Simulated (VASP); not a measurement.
All values below come from rev-vdW-DF2, VASP's PBE PAW potentials (set 64) (plane waves; VASP).

The input files of a VASP run:

**INCAR**
```
! general
SYSTEM   = YN
PREC     = Accurate
ENCUT    = 520
LREAL    = .False.
LASPH    = .True.

! electronic loop
EDIFF    = 1E-6
NELM     = 100
ALGO     = Normal
LMAXMIX  = 4

! smearing
ISMEAR   = 0
SIGMA    = 0.05

! functional
GGA      = MK
LUSE_VDW = .True.
AGGAC    = 0.0
PARAM1   = 0.1234568
PARAM2   = 0.7114
ZAB_VDW  = -1.8867

! ions
IBRION   = 2
NSW      = 60
ISIF     = 3
EDIFFG   = -0.01

! output
LWAVE    = .False.
LCHARG   = .False.
```

**KPOINTS**
```
Automatic
0
G
  8 8 8
0 0 0
```

File POSCAR:
```
YN
1.0
  0.0000000000   2.4400000000   2.4400000000
  2.4400000000   0.0000000000   2.4400000000
  2.4400000000   2.4400000000   0.0000000000
Y N
1 1
Direct
  0.0000000000   0.0000000000   0.0000000000
  0.5000000000   0.5000000000   0.5000000000
```

POTCAR, in this order: Y_sv N (PBE.64 set). Program: vasp_std.

The resulting files:

OSZICAR:
```
       N       E                     dE             d eps       ncg     rms          rms(c)
DAV:   1     0.609669085269E+02    0.60967E+02   -0.88852E+03   704   0.135E+03
DAV:   2    -0.154842768484E+02   -0.76451E+02   -0.69667E+02   888   0.260E+02
DAV:   3    -0.188697512739E+02   -0.33855E+01   -0.33625E+01   904   0.489E+01
DAV:   4    -0.189877437522E+02   -0.11799E+00   -0.11796E+00   892   0.902E+00
DAV:   5    -0.189901393674E+02   -0.23956E-02   -0.23956E-02   896   0.106E+00    0.318E+01
DAV:   6    -0.154248611994E+02    0.35653E+01   -0.18446E+01   824   0.310E+01    0.329E+01
DAV:   7    -0.152524083199E+02    0.17245E+00   -0.13992E+00   844   0.890E+00    0.245E+01
DAV:   8    -0.152406555651E+02    0.11753E-01   -0.29290E-01   852   0.512E+00    0.934E+00
DAV:   9    -0.152278050867E+02    0.12850E-01   -0.44299E-02   808   0.185E+00    0.683E-01
DAV:  10    -0.152279671845E+02   -0.16210E-03   -0.75244E-04   920   0.267E-01    0.622E-01
DAV:  11    -0.152281937987E+02   -0.22661E-03   -0.84474E-04   776   0.319E-01    0.102E-01
DAV:  12    -0.152281800070E+02    0.13792E-04   -0.80861E-05   808   0.817E-02    0.119E-01
DAV:  13    -0.152281798853E+02    0.12174E-06   -0.39112E-06   820   0.186E-02
   1 F= -.15228180E+02 E0= -.15228170E+02  d E =-.152282E+02
       N       E                     dE             d eps       ncg     rms          rms(c)
DAV:   1    -0.152283874849E+02   -0.20748E-03   -0.46837E-03   952   0.591E-01    0.160E-01
DAV:   2    -0.152282087995E+02    0.17869E-03   -0.38960E-04   848   0.172E-01    0.658E-02
DAV:   3    -0.152281738885E+02    0.34911E-04   -0.21697E-04  1064   0.979E-02    0.749E-02
DAV:   4    -0.152281755298E+02   -0.16414E-05   -0.16190E-05   964   0.299E-02    0.502E-02
DAV:   5    -0.152281815138E+02   -0.59840E-05   -0.91798E-06  1076   0.180E-02    0.479E-03
DAV:   6    -0.152281816889E+02   -0.17505E-06   -0.88082E-07   432   0.812E-03
   2 F= -.15228182E+02 E0= -.15228172E+02  d E =-.180357E-05
       N       E                     dE             d eps       ncg     rms          rms(c)
DAV:   1    -0.152282497489E+02   -0.68235E-04   -0.13008E-03  1000   0.308E-01    0.815E-02
DAV:   2    -0.152281971608E+02    0.52588E-04   -0.10081E-04   864   0.869E-02    0.333E-02
DAV:   3    -0.152281865519E+02    0.10609E-04   -0.62190E-05  1076   0.523E-02    0.378E-02
DAV:   4    -0.152281871232E+02   -0.57128E-06   -0.38279E-06   836   0.149E-02
   3 F= -.15228187E+02 E0= -.15228177E+02  d E =-.723785E-05
```

File OUTCAR:
```
------------------------ aborting loop because EDIFF is reached ----------------------------------------
  FORCE on cell =-STRESS in cart. coord.  units (eV):
  Direction    XX          YY          ZZ          XY          YZ          ZX
  --------------------------------------------------------------------------------------
  Total        0.0009960      0.0009960      0.0009960      0.0000000     -0.0000000     -0.0000000
  in kB        0.0548831      0.0548831      0.0548831      0.0000000     -0.0000000     -0.0000000
  external PRESSURE =       0.0548831 kB  Pullay stress =       0.0000000 kB
  volume of cell :       29.07
      direct lattice vectors                 reciprocal lattice vectors
    -0.000000000  2.440598266  2.440598266    -0.204867801  0.204867801  0.204867801
     2.440598266  0.000000000  2.440598266     0.204867801 -0.204867801  0.204867801
     2.440598266  2.440598266  0.000000000     0.204867801  0.204867801 -0.204867801
 POSITION                                       TOTAL-FORCE (eV/Angst)
 -----------------------------------------------------------------------------------
      0.00000      0.00000      0.00000         0.000000      0.000000      0.000000
      2.44060      2.44060      2.44060        -0.000000     -0.000000     -0.000000
 -----------------------------------------------------------------------------------
    total drift:                                0.000000      0.000000      0.000000
  FREE ENERGIE OF THE ION-ELECTRON SYSTEM (eV)
  ---------------------------------------------------
  free  energy   TOTEN  =       -15.2281871232 eV

  energy  without entropy=      -15.2281667845  energy(sigma->0) =      -15.22817695

 reached required accuracy - stopping structural energy minimisation
```
(Selected blocks of OUTCAR.)

CONTCAR:
```
YN
   1.00000000000000
    -0.0000000000000000    2.4405982656910887    2.4405982656910887
     2.4405982656910887    0.0000000000000000    2.4405982656910887
     2.4405982656910887    2.4405982656910887    0.0000000000000000
  Y               N
     1     1
Direct
     0.0000000000000000    0.0000000000000000    0.0000000000000000
     0.5000000000000000    0.5000000000000000    0.5000000000000000
```

The compound is YN in the rock salt structure. This run relaxes it. Symmetry was kept, so distortions that lower it aren't found.
